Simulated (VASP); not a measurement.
OSZICAR of a VASP run on CdTe (zinc blende):

**OSZICAR**
```
       N       E                     dE             d eps       ncg     rms          rms(c)
DAV:   1     0.108187952817E+03    0.10819E+03   -0.89996E+03   762   0.123E+03
DAV:   2    -0.147900184660E+01   -0.10967E+03   -0.10612E+03   859   0.295E+02
DAV:   3    -0.510070879924E+01   -0.36217E+01   -0.36143E+01   909   0.561E+01
DAV:   4    -0.513213409150E+01   -0.31425E-01   -0.31422E-01  1046   0.481E+00
DAV:   5    -0.513229548690E+01   -0.16140E-03   -0.16139E-03   929   0.254E-01    0.124E+01
DAV:   6    -0.485880704836E+01    0.27349E+00   -0.54445E-01   849   0.130E+01    0.884E+00
DAV:   7    -0.482170291669E+01    0.37104E-01   -0.19519E-01   879   0.379E+00    0.214E+00
DAV:   8    -0.481932129988E+01    0.23816E-02   -0.21566E-02   809   0.235E+00    0.807E-01
DAV:   9    -0.481893741448E+01    0.38389E-03   -0.19392E-03   824   0.472E-01    0.254E-01
DAV:  10    -0.481892189885E+01    0.15516E-04   -0.13322E-04   928   0.118E-01    0.877E-02
DAV:  11    -0.481891781807E+01    0.40808E-05   -0.35639E-05   829   0.830E-02    0.173E-02
DAV:  12    -0.481891765597E+01    0.16209E-06   -0.28771E-06   813   0.274E-02
   1 F= 0.88084736E+01 E0= 0.88084736E+01  d E =0.880847E+01
       N       E                     dE             d eps       ncg     rms          rms(c)
DAV:   1    -0.226970549559E+02   -0.17878E+02   -0.36006E+02   884   0.271E+02    0.616E+01
DAV:   2     0.164678956319E+00    0.22862E+02   -0.10715E+02   804   0.177E+02    0.156E+01
DAV:   3     0.121809683662E+01    0.10534E+01   -0.63946E+00   779   0.358E+01    0.699E+00
DAV:   4     0.160007521197E+01    0.38198E+00   -0.73032E-01   814   0.504E+00    0.565E+00
DAV:   5     0.161143991670E+01    0.11365E-01   -0.22942E-02   905   0.217E+00    0.302E+00
DAV:   6     0.163207732837E+01    0.20637E-01   -0.63600E-02   829   0.169E+00    0.109E+00
DAV:   7     0.163225111177E+01    0.17378E-03   -0.22714E-03   844   0.607E-01    0.422E-01
DAV:   8     0.163214565796E+01   -0.10545E-03   -0.15520E-04   899   0.161E-01    0.110E-01
DAV:   9     0.163214167633E+01   -0.39816E-05   -0.51492E-05   877   0.118E-01    0.102E-01
DAV:  10     0.163214335560E+01    0.16793E-05   -0.48764E-06   789   0.255E-02    0.287E-02
DAV:  11     0.163214347338E+01    0.11778E-06   -0.72619E-07   422   0.105E-02
   2 F= 0.11278605E+02 E0= 0.11278634E+02  d E =0.247013E+01
       N       E                     dE             d eps       ncg     rms          rms(c)
DAV:   1    -0.151744903087E+02   -0.16807E+02   -0.24423E+02   844   0.264E+02    0.479E+01
DAV:   2    -0.587144541864E+01    0.93030E+01   -0.25008E+01   794   0.863E+01    0.227E+01
DAV:   3    -0.466769993068E+01    0.12037E+01   -0.14508E+00   879   0.195E+01    0.195E+01
DAV:   4    -0.411287093641E+01    0.55483E+00   -0.67145E-01   799   0.972E+00    0.557E+00
DAV:   5    -0.409754936061E+01    0.15322E-01   -0.54734E-02   784   0.240E+00    0.111E+00
DAV:   6    -0.409728790676E+01    0.26145E-03   -0.46778E-03   860   0.121E+00    0.304E-01
DAV:   7    -0.409723127191E+01    0.56635E-04   -0.16390E-03   819   0.627E-01    0.191E-01
DAV:   8    -0.409719935230E+01    0.31920E-04   -0.11895E-04   769   0.119E-01    0.829E-02
DAV:   9    -0.409719407363E+01    0.52787E-05   -0.48176E-05   889   0.127E-01    0.196E-02
DAV:  10    -0.409719416189E+01   -0.88256E-07   -0.13785E-06   457   0.132E-02
   3 F= 0.86347806E+01 E0= 0.86347806E+01  d E =-.173693E+00
       N       E                     dE             d eps       ncg     rms          rms(c)
DAV:   1    -0.402507394019E+01    0.72120E-01   -0.13354E-01   874   0.569E+00    0.599E-01
DAV:   2    -0.401867001215E+01    0.64039E-02   -0.17175E-02   869   0.261E+00    0.260E-01
DAV:   3    -0.401810182458E+01    0.56819E-03   -0.12314E-03   814   0.455E-01    0.205E-01
DAV:   4    -0.401798359097E+01    0.11823E-03   -0.27047E-04   789   0.168E-01    0.228E-02
DAV:   5    -0.401797782631E+01    0.57647E-05   -0.26797E-05   814   0.924E-02    0.208E-02
DAV:   6    -0.401797777880E+01    0.47505E-07   -0.58952E-06   759   0.239E-02
   4 F= 0.86326729E+01 E0= 0.86326729E+01  d E =-.175801E+00
       N       E                     dE             d eps       ncg     rms          rms(c)
DAV:   1    -0.398917499647E+01    0.28803E-01   -0.18061E-02   874   0.210E+00    0.223E-01
DAV:   2    -0.398830194906E+01    0.87305E-03   -0.23266E-03   869   0.959E-01    0.970E-02
DAV:   3    -0.398822405458E+01    0.77894E-04   -0.16880E-04   819   0.170E-01    0.767E-02
DAV:   4    -0.398820787962E+01    0.16175E-04   -0.37175E-05   794   0.620E-02    0.859E-03
DAV:   5    -0.398820708397E+01    0.79565E-06   -0.36537E-06   764   0.342E-02
   5 F= 0.86325414E+01 E0= 0.86325414E+01  d E =-.175932E+00
```

Q: Which electronic solver shows in the log?

A: It is blocked Davidson (ALGO = Normal, or the opening steps of other solvers). The INCAR had ALGO = Normal.

Q: Can the final energy be trusted as converged?

A: The run converged. It stopped with EDIFF = 1E-6, NELM = 100, NSW = 40 and EDIFFG = -0.02 after 5 ionic steps (LDA (Ceperley-Alder, Perdew-Zunger), plane waves, VASP's LDA PAW potentials (set 64)). Energy and stress use the plane-wave basis of the starting cell.

The compound is CdTe in the zinc blende structure. This run relaxes it under an external pressure of 45 GPa, so F in the log is the enthalpy, with the PV term included. Zinc blende is hypothetical at this pressure: real CdTe changes to denser structures at far lower pressures. Symmetry was kept, so distortions that lower it aren't found.
